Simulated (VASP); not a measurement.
VASP input:

File POSCAR:
```
TiAl
1
    2.8300000000     0.0000000000     0.0000000000
    0.0000000000     2.8300000000     0.0000000000
    0.0000000000     0.0000000000     4.0700000000
Ti Al
1 1
Direct
  0.0424028269   0.0176678445   0.0000000000
  0.5000000000   0.5000000000   0.5000000000
```

### KPOINTS
```
Automatic mesh
0
Gamma
10 10 7
0 0 0
```

**INCAR**
```
SYSTEM = TiAl
PREC = Accurate
ENCUT = 400
EDIFF = 1E-6
NELM = 100
ALGO = Normal
LREAL = .FALSE.
LASPH = .TRUE.
ISMEAR = 1
SIGMA = 0.1
GGA = PE
LMAXMIX = 4
LWAVE = .FALSE.
LCHARG = .FALSE.
ISIF = 2
IBRION = 2
NSW = 0
EDIFFG = -0.01
```

POTCAR, in this order: Ti_sv Al (PBE.64 set). Program: vasp_std.

Does this input run properly? What does VASP do?

There is a fault: NSW = 0, so the ions never move. The run ends without an error. Against the sound run, the energy per atom (σ→0) rises by 0.018 eV/atom; the pressure rises by 0.38 GPa; the largest force goes up by 0.563 eV/Å.

standard output:
```
 POSCAR found type information on POSCAR TiAl
 POSCAR found :  2 types and       2 ions
 Reading from existing POTCAR
 Reading from existing POTCAR
 LDA part: xc-table for (Slater+PW92), standard interpolation
 POSCAR, INCAR and KPOINTS ok, starting setup
 WAVECAR not read
 entering main loop
       N       E                     dE             d eps       ncg     rms          rms(c)
DAV:   1     0.712984492826E+02    0.71298E+02   -0.62307E+03  4582   0.117E+03
DAV:   2    -0.842667099977E+01   -0.79725E+02   -0.77270E+02  4654   0.300E+02
DAV:   3    -0.137830948849E+02   -0.53564E+01   -0.51644E+01  7353   0.727E+01
DAV:   4    -0.139511550160E+02   -0.16806E+00   -0.16693E+00  5702   0.119E+01
DAV:   5    -0.139589682905E+02   -0.78133E-02   -0.78100E-02  6755   0.230E+00    0.965E+00
DAV:   6    -0.125219394544E+02    0.14370E+01   -0.13113E+01  5610   0.386E+01    0.341E+00
DAV:   7    -0.123638628964E+02    0.15808E+00   -0.12908E+00  5261   0.119E+01    0.189E+00
DAV:   8    -0.123510316884E+02    0.12831E-01   -0.16442E-01  5236   0.439E+00    0.527E-01
DAV:   9    -0.123479461180E+02    0.30856E-02   -0.21453E-02  5204   0.192E+00    0.236E-01
DAV:  10    -0.123483385759E+02   -0.39246E-03   -0.14481E-03  6361   0.432E-01    0.554E-02
DAV:  11    -0.123482876497E+02    0.50926E-04   -0.24673E-04  5215   0.178E-01    0.381E-02
DAV:  12    -0.123482925264E+02   -0.48767E-05   -0.22127E-05  5955   0.571E-02    0.929E-03
DAV:  13    -0.123482922647E+02    0.26176E-06   -0.10229E-06  3905   0.896E-03
   1 F= -.12348292E+02 E0= -.12347482E+02  d E =-.242988E-02
```

**OUTCAR**
```
------------------------ aborting loop because EDIFF is reached ----------------------------------------
  FORCE on cell =-STRESS in cart. coord.  units (eV):
  Direction    XX          YY          ZZ          XY          YZ          ZX
  --------------------------------------------------------------------------------------
  Total       -0.1922658     -0.1504898      0.1139771      0.0373262      0.0000000      0.0000000
  in kB       -9.4502968     -7.3969119      5.6022306      1.8346649      0.0000000      0.0000000
  external PRESSURE =      -3.7483261 kB  Pullay stress =       0.0000000 kB
  volume of cell :       32.60
      direct lattice vectors                 reciprocal lattice vectors
     2.830000000  0.000000000  0.000000000     0.353356890  0.000000000  0.000000000
     0.000000000  2.830000000  0.000000000     0.000000000  0.353356890  0.000000000
     0.000000000  0.000000000  4.070000000     0.000000000  0.000000000  0.245700246
 POSITION                                       TOTAL-FORCE (eV/Angst)
 -----------------------------------------------------------------------------------
      0.12000      0.05000      0.00000        -0.522229     -0.222343      0.000000
      1.41500      1.41500      2.03500         0.522229      0.222343      0.000000
 -----------------------------------------------------------------------------------
    total drift:                                0.000182      0.000437     -0.000007
  FREE ENERGIE OF THE ION-ELECTRON SYSTEM (eV)
  ---------------------------------------------------
  free  energy   TOTEN  =       -12.3482922647 eV

  energy  without entropy=      -12.3458623849  energy(sigma->0) =      -12.34748230
```
(Selected blocks of OUTCAR.)

To mend it, set NSW = 40.

The mended run (PBE GGA, plane waves, VASP's PBE PAW potentials (set 64)) converges, and its OSZICAR ends with
```
   3 F= -.12385252E+02 E0= -.12384408E+02  d E =-.369592E-01
```

The compound is TiAl in the L1_0 structure. The cell was not relaxed at this level, atoms are displaced from their ideal sites. The electron count is odd and the run is not spin-polarised, which forces a metal.
